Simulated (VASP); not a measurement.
VASP 6.6.1 run: LaScN$_{2}$

INCAR

```
LWAVE = .FALSE.
IBRION = 1
EDIFF = 1E-7
NSW = 40
LREAL = .FALSE.
PREC = Accurate
SIGMA = 0.02
ISIF = 3
NBANDS = 24
GGA = PE
NELM = 120
LASPH = .TRUE.
EDIFFG = -5E-3
ENCUT = 600
ISMEAR = -1
LCHARG = .FALSE.
```

KPOINTS

```
KPOINTS created by Atomic Simulation Environment
0
Gamma
6 6 4
0 0 0
```

POSCAR

```
Sc La N
 1.0000000000000000
     3.9716026689000001    0.0000000000000000    0.0000000000000000
    -1.9858013345000001    3.4395088050000000    0.0000000000000000
     0.0000000000000000    0.0000000000000000    6.4856271583999998
 Sc  La  N
   1   1   2
Cartesian
 -0.0000000002319135  2.2930058701146501  0.0000000000000000
  1.9858013346319132  1.1465029348853497  3.2428135791999999
 -0.0000000002319135  2.2930058701146501  2.4321101843999999
  1.9858013346319132  1.1465029348853497  5.6749237635999998
```

The recommended PBE PAW datasets give the neutral cell 32 valence electrons.

Command

```
mpirun -np 1 vasp_std
```

Problem. Predict the outcome of this run.

Solution. It converged. Results: relaxed cell vector lengths 3.838, 3.838, 5.707 Å; relaxed cell volume 72.79 Å³.

OSZICAR

```
N       E                     dE             d eps       ncg     rms          rms(c)
DAV:   1     0.434155731074E+03    0.43416E+03   -0.14495E+04  1176   0.195E+03
DAV:   2     0.415280914769E+02   -0.39263E+03   -0.36667E+03  1576   0.427E+02
DAV:   3    -0.354606071342E+02   -0.76989E+02   -0.71390E+02  2008   0.198E+02
DAV:   4    -0.421184767194E+02   -0.66579E+01   -0.65908E+01  2008   0.489E+01
DAV:   5    -0.424839874116E+02   -0.36551E+00   -0.36487E+00  1824   0.125E+01    0.162E+01
DAV:   6    -0.330652885263E+02    0.94187E+01   -0.85418E+01  1880   0.462E+01    0.867E+00
DAV:   7    -0.322638149116E+02    0.80147E+00   -0.93523E+00  2016   0.238E+01    0.383E+00
DAV:   8    -0.322263191136E+02    0.37496E-01   -0.18968E+00  2048   0.119E+01    0.146E+00
DAV:   9    -0.321984471129E+02    0.27872E-01   -0.25231E-01  2088   0.423E+00    0.840E-01
DAV:  10    -0.321907477544E+02    0.76994E-02   -0.10343E-01  1904   0.235E+00    0.468E-01
...
  27 F= -.33439621E+02 E0= -.33439621E+02  d E =-.113257E-04
       N       E                     dE             d eps       ncg     rms          rms(c)
DAV:   1    -0.334394345713E+02    0.18619E-03   -0.36918E-02  1216   0.294E+00    0.903E-02
DAV:   2    -0.334397399290E+02   -0.30536E-03   -0.56711E-03  1976   0.837E-01    0.543E-02
DAV:   3    -0.334396753761E+02    0.64553E-04   -0.16196E-04  2128   0.123E-01    0.298E-02
DAV:   4    -0.334396511009E+02    0.24275E-04   -0.70264E-05  2160   0.837E-02    0.699E-03
DAV:   5    -0.334396510715E+02    0.29418E-07   -0.11389E-05  1736   0.242E-02    0.412E-03
DAV:   6    -0.334396511996E+02   -0.12809E-06   -0.26006E-06  2088   0.121E-02    0.240E-03
DAV:   7    -0.334396511964E+02    0.31719E-08   -0.44755E-07  1600   0.569E-03
  28 F= -.33439651E+02 E0= -.33439651E+02  d E =-.304501E-04
```

```json
{"ionic step": "1", "ΔE (meV/atom)": "0.0", "volume (Å³)": "88.60", "largest force (eV/Å)": "1.729", "pressure (GPa)": "-13.02", "electronic steps": "19"}
{"ionic step": "2", "ΔE (meV/atom)": "-200.3", "volume (Å³)": "67.45", "largest force (eV/Å)": "2.179", "pressure (GPa)": "11.14", "electronic steps": "14"}
{"ionic step": "3", "ΔE (meV/atom)": "-286.5", "volume (Å³)": "75.10", "largest force (eV/Å)": "0.797", "pressure (GPa)": "-2.82", "electronic steps": "12"}
{"ionic step": "4", "ΔE (meV/atom)": "-301.6", "volume (Å³)": "73.35", "largest force (eV/Å)": "0.499", "pressure (GPa)": "-0.50", "electronic steps": "11"}
{"ionic step": "5", "ΔE (meV/atom)": "-305.8", "volume (Å³)": "73.02", "largest force (eV/Å)": "0.247", "pressure (GPa)": "-0.21", "electronic steps": "10"}
{"ionic step": "6", "ΔE (meV/atom)": "-307.3", "volume (Å³)": "73.00", "largest force (eV/Å)": "0.162", "pressure (GPa)": "-0.20", "electronic steps": "8"}
{"ionic step": "7", "ΔE (meV/atom)": "-310.3", "volume (Å³)": "72.76", "largest force (eV/Å)": "0.071", "pressure (GPa)": "0.15", "electronic steps": "9"}
{"ionic step": "22", "ΔE (meV/atom)": "-311.7", "volume (Å³)": "72.77", "largest force (eV/Å)": "0.004", "pressure (GPa)": "0.05", "electronic steps": "8"}
{"ionic step": "23", "ΔE (meV/atom)": "-311.7", "volume (Å³)": "72.86", "largest force (eV/Å)": "0.005", "pressure (GPa)": "-0.11", "electronic steps": "8"}
{"ionic step": "24", "ΔE (meV/atom)": "-311.7", "volume (Å³)": "72.83", "largest force (eV/Å)": "0.005", "pressure (GPa)": "-0.07", "electronic steps": "7"}
{"ionic step": "25", "ΔE (meV/atom)": "-311.7", "volume (Å³)": "72.78", "largest force (eV/Å)": "0.007", "pressure (GPa)": "0.01", "electronic steps": "7"}
{"ionic step": "26", "ΔE (meV/atom)": "-311.7", "volume (Å³)": "72.79", "largest force (eV/Å)": "0.006", "pressure (GPa)": "0.00", "electronic steps": "5"}
{"ionic step": "27", "ΔE (meV/atom)": "-311.7", "volume (Å³)": "72.79", "largest force (eV/Å)": "0.005", "pressure (GPa)": "0.00", "electronic steps": "5"}
{"ionic step": "28", "ΔE (meV/atom)": "-311.7", "volume (Å³)": "72.79", "largest force (eV/Å)": "0.004", "pressure (GPa)": "0.00", "electronic steps": "7"}
```

 The volume moved far on the plane waves of the start cell, so a restart from CONTCAR is due.

On sound settings the PBE relaxation ends at 72.80 Å³.

The VASP run behind this (4 atoms in its input) took 8.3 min of wall time on one MPI rank of Intel Xeon 6975P-C. The host was shared with other jobs.
